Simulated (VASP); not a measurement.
VASP runs on Pt (space group Fm-3m) share one base input (PBE GGA, plane waves, VASP's PBE PAW potentials (set 64)) and change the settings named in each case.

### POSCAR
```
Pt
1
    0.0000000000     1.9297780000     1.9297780000
    1.9297780000     0.0000000000     1.9297780000
    1.9297780000     1.9297780000     0.0000000000
Pt
1
Direct
  0.0000000000   0.0000000000   0.0000000000
```

File KPOINTS:
```
Automatic mesh
0
Gamma
10 10 10
0 0 0
```

**INCAR**
```
! general
SYSTEM  = Pt
PREC    = Accurate
ENCUT   = 300   ! plane-wave cut-off (eV)
LREAL   = .FALSE.
LASPH   = .TRUE.   ! aspherical one-centre terms

! electronic loop
EDIFF   = 1E-6
NELM    = 100   ! most electronic steps
ALGO    = Normal   ! blocked Davidson
LMAXMIX = 6   ! l cut-off of mixed one-centre charges

! smearing
ISMEAR  = 1   ! Methfessel-Paxton
SIGMA   = 0.2

! functional
GGA     = PE

! ions
ISIF    = 2

! output
LWAVE   = .FALSE.
LCHARG  = .FALSE.
```

POTCAR, in this order: Pt (PBE.64 set). Program: vasp_std.

```csv
change,E(σ→0) (eV/atom),pressure (GPa),−TS (eV)
base run,-5.9937,25.16,0.0046
SIGMA = 0.01,-5.9960,25.15,0.0000
ENCUT = 180,-5.9141,-47.60,0.0039
EDIFF = 1E-01,-5.9975,34.58,0.0045
"SIGMA = 0.3, KPOINTS 12×12×12 Γ-centred mesh",-6.0138,___,-0.0056
"GGA removed, LMIXTAU = .TRUE., METAGGA = R2SCAN",-51.4331,20.45,0.0047
"KPOINTS 7×7×7 Γ-centred mesh shifted by (0.5, 0.5, 0.5)",-6.0160,___,-0.0010
```

### Question
Fill in the missing entries.

### Answer

- SIGMA = 0.3, KPOINTS 12×12×12 Γ-centred mesh, pressure (GPa): 25.11
- KPOINTS 7×7×7 Γ-centred mesh shifted by (0.5, 0.5, 0.5), pressure (GPa): 24.81

The k-meshes are not converged for the energy or −TS: both move with the mesh, and −TS even changes sign. The pressure drop at ENCUT = 180 is Pulay stress from too small a basis, and the run at EDIFF = 1E-01 stopped short of self-consistency, which spoils its pressure. Energies of different potentials or functionals have different zeros.  Unless said otherwise, spin-orbit coupling is left out, though it shifts the bands of the heavy elements here.

Left out are runs that ran out of time, are held back, or changed the cell or the kind of run, fixed moments of cells without a moment, rows past the twelfth, gaps on odd meshes, pressures of charged cells and columns that move by less than the noise.

The structure comes from a computed database's Pt entry; how it stands against other phases isn't given here. The cell was not relaxed at this level, its lattice was scaled by up to 2.5 %.
